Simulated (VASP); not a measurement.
The cell holds one SiC (zinc blende) (110) slab, with vacuum along c, ions free to move until forces fall under 0.03 eV/Å, no reconstruction beyond this cell, dipole correction on. Ionisation potential and electron affinity count from the cell's own band edges, surface states included.

Data:

```
CELL_PARAMETERS angstrom
      4.37933     0.00000     0.00000
      0.00000     3.09665     0.00000
      0.00000     0.00000    30.54976
ATOMIC_POSITIONS crystal
  Si 0.95478 0.00000 0.72010
  Si 0.50446 0.50000 0.67941
  Si 0.00175 0.00000 0.62657
  Si 0.50472 0.50000 0.57625
  Si 0.00394 0.00000 0.52538
  Si 0.50394 0.50000 0.47462
  Si 0.00472 0.00000 0.42375
  Si 0.50175 0.50000 0.37343
  Si 0.00446 0.00000 0.32059
  Si 0.45478 0.50000 0.27990
  C  0.26031 0.00000 0.67819
  C  0.76044 0.50000 0.72804
  C  0.25431 0.00000 0.57621
  C  0.75131 0.50000 0.62706
  C  0.25399 0.00000 0.47467
  C  0.75399 0.50000 0.52533
  C  0.25131 0.00000 0.37294
  C  0.75431 0.50000 0.42379
  C  0.26044 0.00000 0.27196
  C  0.76031 0.50000 0.32181
```

Method: PBE GGA, VASP's PBE PAW potentials (set 64) (plane waves; VASP). Run with 450 eV cut-off, 5×7×1 Γ-centred mesh, Gaussian smearing of 0.050 eV, potentials Si C.

Slab and bulk use different k-meshes, so the surface energy is good to a few per cent at best.

Question: Predict its surface energy, ionisation potential, electron affinity.

Answer: 
```json
{
 "surface_energy": "2.91 J/m²",
 "ionisation_potential": "5.56 eV",
 "electron_affinity": "4.85 eV"
}
```

The cell is a thin slab with vacuum, built from SiC (zinc blende): (110) face.
